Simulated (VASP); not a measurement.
Method: r2SCAN meta-GGA, VASP's PBE PAW potentials (set 64) (plane waves; VASP).

Input for VASP

**KPOINTS**
```
K-points
0
Gamma
7 7 7
0 0 0
```

INCAR:
```
! general
SYSTEM  = Sb
PREC    = Accurate
ENCUT   = 400
LREAL   = .FALSE.
LASPH   = .TRUE.

! electronic loop
EDIFF   = 1E-6
NELM    = 100
ALGO    = Normal
LMAXMIX = 4
LMIXTAU = .TRUE.

! smearing
ISMEAR  = 0
SIGMA   = 0.05

! functional
METAGGA = R2SCAN

! ions
IBRION  = 2
NSW     = 60
ISIF    = 3
EDIFFG  = -0.01

! output
LWAVE   = .FALSE.
LCHARG  = .FALSE.
```

File POSCAR:
```
Sb
1
    4.0469004295    -2.1740358190     0.0180838906
    4.0469004295     2.1740358190     0.0180838906
    2.8630123139    -0.0000000000     3.5926759615
Sb
2
Direct
  0.2319177857   0.2319177857   0.2319177857
  0.7680822143   0.7680822143   0.7680822143
```

POTCAR, in this order: Sb (PBE.64 set). Program: vasp_std.

The run wrote:

**OSZICAR**
```
       N       E                     dE             d eps       ncg     rms          rms(c)
DAV:   1    -0.115239740392E+02   -0.11524E+02   -0.33307E+03   792   0.734E+02
DAV:   2    -0.513164532041E+02   -0.39792E+02   -0.38618E+02  1128   0.115E+02
DAV:   3    -0.526632041462E+02   -0.13468E+01   -0.13313E+01   954   0.262E+01
DAV:   4    -0.526733073651E+02   -0.10103E-01   -0.10100E-01   975   0.271E+00
DAV:   5    -0.526733871939E+02   -0.79829E-04   -0.79828E-04   922   0.239E-01    0.252E+00
DAV:   6    -0.513757461532E+02    0.12976E+01   -0.22454E-01   800   0.384E+00    0.186E+00
DAV:   7    -0.514337239630E+02   -0.57978E-01   -0.46800E-02   812   0.274E+00    0.832E-01
DAV:   8    -0.513777955125E+02    0.55928E-01   -0.84786E-02   812   0.291E+00    0.233E-01
DAV:   9    -0.514063640399E+02   -0.28569E-01   -0.12571E-02   803   0.107E+00    0.982E-02
DAV:  10    -0.514059483082E+02    0.41573E-03   -0.20315E-04   877   0.132E-01    0.604E-02
DAV:  11    -0.514087192132E+02   -0.27709E-02   -0.44837E-03   826   0.652E-01    0.129E-02
DAV:  12    -0.514091385393E+02   -0.41933E-03   -0.20404E-04   814   0.138E-01    0.180E-02
DAV:  13    -0.514091425049E+02   -0.39655E-05   -0.22525E-06   927   0.141E-02    0.171E-02
DAV:  14    -0.514091897782E+02   -0.47273E-04   -0.26193E-05   826   0.453E-02    0.519E-03
DAV:  15    -0.514092018390E+02   -0.12061E-04   -0.17116E-05   888   0.350E-02    0.152E-03
DAV:  16    -0.514092018073E+02    0.31723E-07   -0.32307E-07   398   0.506E-03
   1 F= -.51409202E+02 E0= -.51409202E+02  d E =-.514092E+02
       N       E                     dE             d eps       ncg     rms          rms(c)
DAV:   1    -0.514093213753E+02   -0.11954E-03   -0.23266E-03   852   0.308E-01    0.278E-02
DAV:   2    -0.514093024699E+02    0.18905E-04   -0.81316E-05   842   0.692E-02    0.160E-02
DAV:   3    -0.514093019002E+02    0.56962E-06   -0.44279E-05   895   0.445E-02    0.341E-03
DAV:   4    -0.514093017975E+02    0.10276E-06   -0.52966E-06   804   0.196E-02
   2 F= -.51409302E+02 E0= -.51409302E+02  d E =-.999902E-04
       N       E                     dE             d eps       ncg     rms          rms(c)
DAV:   1    -0.514093114874E+02   -0.95872E-05   -0.29758E-04   852   0.109E-01    0.949E-03
DAV:   2    -0.514093094527E+02    0.20347E-05   -0.10223E-05   841   0.249E-02    0.538E-03
DAV:   3    -0.514093091622E+02    0.29054E-06   -0.61058E-06   886   0.175E-02
   3 F= -.51409309E+02 E0= -.51409309E+02  d E =-.107355E-03
       N       E                     dE             d eps       ncg     rms          rms(c)
DAV:   1    -0.514093451724E+02   -0.35720E-04   -0.24931E-03   810   0.297E-01    0.261E-02
DAV:   2    -0.514093371623E+02    0.80100E-05   -0.69159E-05   826   0.660E-02    0.157E-02
DAV:   3    -0.514093327410E+02    0.44213E-05   -0.30863E-05   849   0.419E-02    0.280E-03
DAV:   4    -0.514093333136E+02   -0.57259E-06   -0.63727E-06   797   0.267E-02
   4 F= -.51409333E+02 E0= -.51409333E+02  d E =-.241515E-04
```

File OUTCAR:
```
------------------------ aborting loop because EDIFF is reached ----------------------------------------
  FORCE on cell =-STRESS in cart. coord.  units (eV):
  Direction    XX          YY          ZZ          XY          YZ          ZX
  --------------------------------------------------------------------------------------
  Total       -0.0028257     -0.0095366     -0.0088004      0.0000000      0.0000000      0.0022226
  in kB       -0.0718894     -0.2426265     -0.2238984      0.0000000      0.0000000      0.0565474
  external PRESSURE =      -0.1794714 kB  Pullay stress =       0.0000000 kB
  volume of cell :       62.97
      direct lattice vectors                 reciprocal lattice vectors
     4.036271832 -2.177059731  0.012724632     0.124187382 -0.229667562 -0.098551536
     4.036271832  2.177059731  0.012724632     0.124187382  0.229667562 -0.098551536
     2.850737022  0.000000000  3.592288679    -0.000879795  0.000000000  0.279072244
 POSITION                                       TOTAL-FORCE (eV/Angst)
 -----------------------------------------------------------------------------------
      2.53189      0.00000      0.83855         0.007319      0.000000      0.002424
      8.39139      0.00000      2.77919        -0.007319     -0.000000     -0.002424
 -----------------------------------------------------------------------------------
    total drift:                               -0.000000     -0.000000     -0.000000
  FREE ENERGIE OF THE ION-ELECTRON SYSTEM (eV)
  ---------------------------------------------------
  free  energy   TOTEN  =       -51.4093333136 eV

  energy  without entropy=      -51.4093332522  energy(sigma->0) =      -51.40933328

 reached required accuracy - stopping structural energy minimisation
```
(Selected blocks of OUTCAR.)

File CONTCAR:
```
Sb
   1.00000000000000
     4.0362718317813586   -2.1770597305576702    0.0127246318390620
     4.0362718317813586    2.1770597305576702    0.0127246318390620
     2.8507370223369626    0.0000000000000000    3.5922886789833330
  Sb
     2
Direct
     0.2317882386444707    0.2317882386444707    0.2317882386444594
     0.7682117613555293    0.7682117613555293    0.7682117613555407
```

The compound is Sb in the a7 structure. This run relaxes it. Symmetry was kept, so distortions that lower it aren't found. The start is the result of an earlier pass.
